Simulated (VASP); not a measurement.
Computed with PBE GGA, VASP's PBE PAW potentials (set 64) (plane waves; VASP 6.6.1).

VASP input:

File KPOINTS:
```
Automatic mesh
0
Gamma
6 6 3
0 0 0
```

**POSCAR**
```
ZrSe2
1
    1.9227000000    -3.3302140000     0.0000000000
    1.9227000000     3.3302140000     0.0000000000
    0.0000000000     0.0000000000     6.2628000000
Zr Se
1 2
Direct
  0.0000000000   0.0000000000   0.0000000000
  0.3333330000   0.6666670000   0.2550000000
  0.6666670000   0.3333330000   0.7450000000
```

INCAR:
```
ALGO  =  Normal
EDIFF  =  1E-6
ENCUT  =  520
GGA  =  PE
ISIF  =  2
ISMEAR  =  0
LASPH  =  T
LCHARG  =  F
LMAXMIX  =  4
LREAL  =  F
LWAVE  =  F
NELM  =  100
PREC  =  Accurate
SIGMA  =  0.05
SYSTEM  =  ZrSe2
```

POTCAR, in this order: Zr_sv Se_GW (PBE.64 set). Program: vasp_std.

Problem. What does the run give for the energy per atom (σ→0), pressure?

Solution. 
| Quantity | Result |
|---|---|
| energy per atom (σ→0) | -6.517 eV/atom |
| pressure | -1.93 GPa |

OSZICAR:
```
...
DAV:   8    -0.195487762294E+02    0.35557E-02   -0.10114E-01   728   0.200E+00    0.495E-01
DAV:   9    -0.195507554138E+02   -0.19792E-02   -0.11371E-02   768   0.780E-01    0.163E-01
DAV:  10    -0.195510252950E+02   -0.26988E-03   -0.10739E-03   752   0.267E-01    0.329E-02
DAV:  11    -0.195510143497E+02    0.10945E-04   -0.77303E-05   688   0.611E-02    0.133E-02
DAV:  12    -0.195510205691E+02   -0.62193E-05   -0.26415E-05   712   0.291E-02    0.326E-03
DAV:  13    -0.195510218292E+02   -0.12602E-05   -0.21648E-06   696   0.951E-03    0.147E-03
DAV:  14    -0.195510217925E+02    0.36714E-07   -0.21578E-07   392   0.331E-03
   1 F= -.19551022E+02 E0= -.19551022E+02  d E =-.122916E-09
```

The compound is ZrSe2 in the 1T layered structure. The cell was not relaxed at this level. The run is one of a series of settings (ENCUT = 520, POTCAR Zr_sv Se_GW (PBE.64 set) against the base run), some of them coarse on purpose.
